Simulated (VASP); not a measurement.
Method: PBE GGA, VASP's PBE PAW potentials (set 64) (plane waves; VASP 6.6.1).

VASP ran on this input.

### KPOINTS
```
Automatic mesh
0
Gamma
8 8 1
0 0 0
```

POSCAR:
```
HfC(100) slab
33.6126470
  0.0977644505   0.0000000000   0.0000000000
  0.0000000000   0.0977644505   0.0000000000
  0.0000000000   0.0000000000   0.9999999871
Hf C
8 8
Cartesian
  0.0977644505   0.0488822252   0.2602055634
  0.0488822252   0.0000000000   0.3277244071
  0.0977644505   0.0488822252   0.3964413162
  0.0488822252   0.0000000000   0.4655039902
  0.0000000000   0.0488822252   0.5344959969
  0.0488822252   0.0000000000   0.6035586709
  0.0000000000   0.0488822252   0.6722755801
  0.0488822252   0.0977644505   0.7397944238
  0.0000000000   0.0488822252   0.3261483463
  0.0488822252   0.0000000000   0.2572286245
  0.0000000000   0.0488822252   0.4653319105
  0.0488822252   0.0977644505   0.3956117406
  0.0000000000   0.0488822252   0.6043882465
  0.0488822252   0.0000000000   0.5346680766
  0.0000000000   0.0488822252   0.7427713626
  0.0488822252   0.0000000000   0.6738516408
```

**INCAR**
```
SYSTEM=HfC(100) slab
PREC=Normal; ENCUT=450; LREAL=F
LASPH=T
EDIFF=1E-6; NELM=100; NELMIN=4
ALGO=Normal; LMAXMIX=6
ISMEAR=1; SIGMA=0.1
GGA=PE
LWAVE=F; LCHARG=F; LORBIT=11
LVHAR=T
DIPOL=0.5 0.5 0.5
LDIPOL=T; IDIPOL=3
```

POTCAR, in this order: Hf_pv C (PBE.64 set). Program: vasp_std. Read from the step before: WAVECAR.

Task: What will the output report for the number of irreducible k-points (NKPTS), largest plane-wave count, number of space-group operations, FFT grid (NGX, NGY, NGZ)?

Result: 
| Quantity | Value |
|---|---|
| number of irreducible k-points (NKPTS) | 15 |
| largest plane-wave count | 7956 |
| number of space-group operations | 16 |
| FFT grid (NGX, NGY, NGZ) | 18 × 18 × 180 |

The cell is a thin slab with vacuum, built from HfC (rock salt): (100) face.
